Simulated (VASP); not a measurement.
Input:

```
CELL_PARAMETERS angstrom
      0.00000     2.56698     2.56698
      2.56698     0.00000     2.56698
      2.56698     2.56698     0.00000
ATOMIC_POSITIONS crystal
  Sr 0.00000 0.00000 0.00000
  O  0.50000 0.50000 0.50000
```

Computed with PBEsol GGA, VASP's PBE PAW potentials (set 64) (plane waves; VASP). Settings: 600 eV cut-off, 8×8×8 Γ-centred mesh, Gaussian smearing of 0.050 eV, potentials Sr_sv O.

Each row applies one change to this cell, which was relaxed at other settings and keeps the small stress of the first row; at a fixed cut-off the stress holds a Pulay part, so it need not integrate to ΔE exactly. Stress is in GPa, positive when the cell is compressed; gaps are those on the k-mesh, and 0.00 means metallic.

```
change                                    ΔE (meV/atom)    σxx    σyy    σzz  largest shear component, with its sign (GPa)  gap (eV)
----------------------------------------  -------------  -----  -----  -----  --------------------------------------------  --------
none                                                0.0  -0.08  -0.08  -0.08                                          0.00      3.15
biaxial strain of +0.5 % in the xy plane            0.5  -1.21  -1.21  -0.56                                          0.00      3.14
isotropic strain of -3.0 %                            ?      ?      ?      ?                                             ?         ?
biaxial strain of +3.0 % in the xz plane           19.0  -5.76  -2.76  -5.76                                          0.00      3.06
shear strain γ_xz = -4.0 %                          4.6  -0.06  -0.17  -0.06                                          2.20      3.10
shear strain γ_xz = +4.0 %                          4.6  -0.06  -0.17  -0.06                                         -2.20      3.10
shear strain γ_xy = -1.0 %                          0.3  -0.08  -0.08  -0.09                                          0.55      3.14
uniaxial strain of -4.0 % along y                  19.1   2.02   9.59   2.02                                          0.00      2.89
shear strain γ_xz = +1.0 %                          0.3  -0.08  -0.09  -0.08                                         -0.55      3.14
```

What belongs in the gaps?

- isotropic strain of -3.0 %, ΔE (meV/atom): 45.6
- isotropic strain of -3.0 %, σxx: 10.47
- isotropic strain of -3.0 %, σyy: 10.47
- isotropic strain of -3.0 %, σzz: 10.47
- isotropic strain of -3.0 %, largest shear component, with its sign (GPa): 0.00
- isotropic strain of -3.0 %, gap (eV): 3.06

Failed runs are left out, and for metals the shear rows, which the mesh's noise covers.

The compound is SrO in the rock salt structure.
